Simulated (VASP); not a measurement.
**MoSeS: band structure with PBEsol+D3(BJ)**

MoSeS:

```
CELL_PARAMETERS angstrom
3.16811 0.00000 0.00000
-1.58405 2.74366 0.00000
0.00000 0.00000 12.05474
ATOMIC_POSITIONS crystal
Mo 0.66667 0.33333 0.24017
Mo 0.33333 0.66667 0.75983
Se 0.66667 0.33333 0.61822
Se 0.33333 0.66667 0.38178
S 0.66667 0.33333 0.88677
S 0.33333 0.66667 0.11323
```

The cell comes from a database or a generator and needn't be the stable form of this composition.

- Program: VASP 6.6.1
- Task: band structure
- Functional: PBEsol
- Dispersion: D3(BJ)
- Potentials or basis: VASP PAW PBE potentials, release 64 (Mo_sv, Se, S)
- Cutoff: 520 eV
- k mesh: 9 × 9 × 2
- Occupations: gaussian, width 0.02 eV
- Spin: no spin polarisation
- Further INCAR settings: ALGO = Normal; EDIFF = 1e-06; NBANDS = 35

```yaml
Pressure: 0.0 GPa
Largest_force: 0.008 eV/Å
Band_gap_on_the_k_mesh: 0.48 eV, indirect (least direct gap 1.68 eV)
Band_gap_along_the_path: 0.36 eV, indirect (least direct gap 1.68 eV)
Dispersion_energy_per_atom: -0.433 eV
```

Forces in eV/Å, atoms in the order of the input:
```
Mo   0.000  0.000 -0.008
Mo   0.000  0.000  0.008
Se   0.000  0.000  0.002
Se   0.000  0.000 -0.002
S    0.000  0.000 -0.004
S    0.000  0.000  0.004
```

Stress tensor (GPa, compression positive):
```
 0.00  0.00  0.00
 0.00  0.00  0.00
 0.00  0.00 -0.10
```

Levels at the corners of the path, in eV from the valence-band top:
| point | band 22 | band 23 | band 24 | band 25 | band 26 | band 27 | band 28 | band 29 | band 30 | band 31 |
| --- | --- | --- | --- | --- | --- | --- | --- | --- | --- | --- |
| Γ | -1.92 | -1.92 | -1.56 | -1.08 | 0.00 | 2.09 | 2.09 | 2.20 | 2.20 | 2.35 |
| M | -2.73 | -1.70 | -1.70 | -1.49 | -1.28 | 1.47 | 1.54 | 1.66 | 2.05 | 2.52 |
| M | -2.73 | -1.70 | -1.70 | -1.49 | -1.28 | 1.47 | 1.54 | 1.66 | 2.05 | 2.52 |
| K | -4.30 | -2.77 | -2.77 | -1.05 | -0.72 | 0.97 | 0.97 | 1.13 | 2.56 | 2.56 |
| K | -4.30 | -2.77 | -2.77 | -1.05 | -0.72 | 0.97 | 0.97 | 1.13 | 2.56 | 2.56 |
| Γ | -1.92 | -1.92 | -1.56 | -1.08 | 0.00 | 2.09 | 2.09 | 2.20 | 2.20 | 2.35 |
| Γ | -1.92 | -1.92 | -1.56 | -1.08 | 0.00 | 2.09 | 2.09 | 2.20 | 2.20 | 2.35 |
| A | -1.96 | -1.95 | -1.95 | -0.64 | -0.03 | 2.08 | 2.08 | 2.18 | 2.18 | 2.45 |
| A | -1.96 | -1.95 | -1.95 | -0.64 | -0.03 | 2.08 | 2.08 | 2.18 | 2.18 | 2.45 |
| L | -2.96 | -1.67 | -1.53 | -1.49 | -1.44 | 1.50 | 1.50 | 1.88 | 1.94 | 2.76 |
| L | -2.96 | -1.67 | -1.53 | -1.49 | -1.44 | 1.50 | 1.50 | 1.88 | 1.94 | 2.76 |
| H | -3.55 | -3.12 | -3.12 | -0.98 | -0.84 | 0.97 | 0.97 | 1.80 | 1.82 | 2.66 |
| H | -3.55 | -3.12 | -3.12 | -0.98 | -0.84 | 0.97 | 0.97 | 1.80 | 1.82 | 2.66 |
| A | -1.96 | -1.95 | -1.95 | -0.64 | -0.03 | 2.08 | 2.08 | 2.18 | 2.18 | 2.45 |
| L | -2.96 | -1.67 | -1.53 | -1.49 | -1.44 | 1.50 | 1.50 | 1.88 | 1.94 | 2.76 |
| M | -2.73 | -1.70 | -1.70 | -1.49 | -1.28 | 1.47 | 1.54 | 1.66 | 2.05 | 2.52 |
| K | -4.30 | -2.77 | -2.77 | -1.05 | -0.72 | 0.97 | 0.97 | 1.13 | 2.56 | 2.56 |
| H | -3.55 | -3.12 | -3.12 | -0.98 | -0.84 | 0.97 | 0.97 | 1.80 | 1.82 | 2.66 |

Run time: 3.4 min on 1 thread of Intel(R) Xeon(R) 6975P-C (Granite Rapids), on a shared host, peak memory 0.3 GiB.

Caveat: the PAW data sets were made with another functional, which shifts forces and pressure a little; the mesh misses the band edges, which the band path finds closer together. A hybrid or GW would open this gap; PBEsol tends to underestimate it.
